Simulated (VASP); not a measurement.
Method: HSE06 screened hybrid, VASP's PBE PAW potentials (set 64) (plane waves; VASP).

VASP input:

### INCAR
```
SYSTEM = TlBr
PREC = Accurate
ENCUT = 400
EDIFF = 1E-6
NELM = 100
ALGO = Normal
LREAL = .FALSE.
LASPH = .TRUE.
ISMEAR = 0
SIGMA = 0.05
GGA = PE
LMAXMIX = 4
LWAVE = .FALSE.
LCHARG = .FALSE.
ISIF = 2
HFSCREEN = 0.2
AEXX = 0.25
LHFCALC = .TRUE.
PRECFOCK = Fast
ISYM = 3
```

POSCAR:
```
TlBr
3.990
  1.0000000000   0.0000000000   0.0000000000
  0.0000000000   1.0000000000   0.0000000000
  0.0000000000   0.0000000000   1.0000000000
Tl Br
1 1
Cartesian
  0.0000000000   0.0000000000   0.0000000000
  0.5000000000   0.5000000000   0.5000000000
```

KPOINTS:
```
Automatic mesh
0
gamma
 2 2 2
0 0 0
```

POTCAR, in this order: Tl_d Br (PBE.64 set). Program: vasp_std.

Output

OSZICAR:
```
       N       E                     dE             d eps       ncg     rms          rms(c)
DAV:   1    -0.300325826085E+04   -0.30033E+04   -0.93743E+03   136   0.100E+03
DAV:   2    -0.307859677595E+04   -0.75339E+02   -0.73529E+02   148   0.207E+02
DAV:   3    -0.308148633192E+04   -0.28896E+01   -0.28884E+01   118   0.340E+01
DAV:   4    -0.308150418193E+04   -0.17850E-01   -0.17850E-01   142   0.318E+00
DAV:   5    -0.662961949441E+01    0.30749E+04   -0.10374E+01   112   0.280E+01    0.366E+00
DAV:   6    -0.631622126324E+01    0.31340E+00   -0.93711E-01   112   0.694E+00    0.175E+00
DAV:   7    -0.628215735395E+01    0.34064E-01   -0.28171E-01   112   0.236E+00    0.131E+00
DAV:   8    -0.627973604228E+01    0.24213E-02   -0.34089E-02   112   0.864E-01    0.897E-01
DAV:   9    -0.627720049417E+01    0.25355E-02   -0.25447E-03   112   0.329E-01    0.532E-01
DAV:  10    -0.627616332612E+01    0.10372E-02   -0.76813E-04   118   0.208E-01    0.300E-01
DAV:  11    -0.627585375750E+01    0.30957E-03   -0.34452E-04   118   0.139E-01    0.167E-01
DAV:  12    -0.627577292384E+01    0.80834E-04   -0.13315E-04   118   0.879E-02    0.959E-02
DAV:  13    -0.627575765336E+01    0.15270E-04   -0.53825E-05   118   0.563E-02    0.570E-02
DAV:  14    -0.627575866236E+01   -0.10090E-05   -0.22024E-05   118   0.362E-02    0.350E-02
DAV:  15    -0.627576203529E+01   -0.33729E-05   -0.89119E-06   118   0.232E-02    0.221E-02
DAV:  16    -0.627576471972E+01   -0.26844E-05   -0.35978E-06   118   0.148E-02    0.142E-02
DAV:  17    -0.627576617578E+01   -0.14561E-05   -0.14719E-06   102   0.958E-03    0.927E-03
DAV:  18    -0.627576695400E+01   -0.77822E-06   -0.63267E-07    74   0.662E-03
   1 F= -.62757670E+01 E0= -.62757670E+01  d E =-.194819E-18
```

File OUTCAR:
```
------------------------ aborting loop because EDIFF is reached ----------------------------------------
  FORCE on cell =-STRESS in cart. coord.  units (eV):
  Direction    XX          YY          ZZ          XY          YZ          ZX
  --------------------------------------------------------------------------------------
  Total        1.3341267      1.3341267      1.3341267      0.0000000     -0.0000000      0.0000000
  in kB       33.6503033     33.6503033     33.6503033      0.0000000     -0.0000000      0.0000000
  external PRESSURE =      33.6503033 kB  Pullay stress =       0.0000000 kB
  volume of cell :       63.52
      direct lattice vectors                 reciprocal lattice vectors
     3.990000000  0.000000000  0.000000000     0.250626566  0.000000000  0.000000000
     0.000000000  3.990000000  0.000000000     0.000000000  0.250626566  0.000000000
     0.000000000  0.000000000  3.990000000     0.000000000  0.000000000  0.250626566
  FREE ENERGIE OF THE ION-ELECTRON SYSTEM (eV)
  ---------------------------------------------------
  free  energy   TOTEN  =        -6.2757669540 eV

  energy  without entropy=       -6.2757669540  energy(sigma->0) =       -6.27576695

  exchange ACFDT corr.  =         0.00000000  see jH, gK, PRB 81, 115126
```
(Selected blocks of OUTCAR.)

The compound is TlBr in the CsCl type structure. The cell was not relaxed at this level. The k-mesh is coarse (spacing up to 0.79 per Å, 2π included), so the numbers may not be converged in it.
